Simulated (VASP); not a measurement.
VASP runs on GaAgSnSe₄ (space group I-4) share one base input (PBEsol GGA, plane waves, VASP's PBE PAW potentials (set 64)) and change the settings named in each case.

### INCAR
```
SYSTEM = GaAgSnSe4
PREC = Accurate; ENCUT = 300; LREAL = F
LASPH = T
EDIFF = 1E-6; NELM = 100; ALGO = Normal
LMAXMIX = 4
ISMEAR = -1; SIGMA = 0.01
GGA = PS
ISIF = 2
LWAVE = F; LCHARG = F
```

POSCAR:
```
GaAgSnSe4
10.968990
 -0.2752459433   0.2752459433   0.5000000000
  0.2752459433  -0.2752459433   0.5000000000
  0.2752459433   0.2752459433  -0.5000000000
Ga Ag Sn Se
1 1 1 4
direct
  0.5000000000   0.5000000000   0.0000000000
  0.2500000000   0.7500000000   0.5000000000
  0.7500000000   0.2500000000   0.5000000000
  0.6471000000   0.6346000000   0.5003800000
  0.3654000000   0.8657800000   0.0125000000
  0.1342200000   0.1467200000   0.4996200000
  0.8532800000   0.3529000000   0.9875000000
```

**KPOINTS**
```
Automatic mesh
0
Gamma
3 3 3
0 0 0
```

POTCAR, in this order: Ga_d Ag Sn_d Se (PBE.64 set). Program: vasp_std.

| change | E(σ→0) (eV/atom) | pressure (GPa) | largest force (eV/Å) |
|---|---|---|---|
| base run | -4.1107 | -2.52 | 0.107 |
| GGA removed, POTCAR Ga_d Ag Sn_d Se (LDA.64 set) | -4.3818 | -4.08 | 0.206 |
| GGA_COMPAT = .FALSE., LNONCOLLINEAR = .TRUE., LSORBIT = .TRUE., MAGMOM = 0.0 0.0 0.0 0.0 0.0 0.0 0.0 0.0 0.0 0.0 0.0 0.0 0.0 0.0 0.0 0.0 0.0 0.0 0.0 0.0 0.0, program vasp_ncl | -4.1340 | -2.50 | 0.108 |
| KPOINTS 6×6×6 Γ-centred mesh | -4.1130 | -2.52 | 0.109 |
 Energies of different potentials or functionals have different zeros.  Unless said otherwise, spin-orbit coupling is left out, though it shifts the bands of the heavy elements here. At 300 eV the pressure can carry a Pulay error.

Left out are runs that ran out of time, are held back, or changed the cell or the kind of run, fixed moments of cells without a moment, rows past the twelfth, gaps on odd meshes, pressures of charged cells and columns that move by less than the noise.

The structure comes from a computed database's GaAgSnSe4 entry (I-4); how it stands against other phases isn't given here. The cell was not relaxed at this level, forces remain on its atoms.
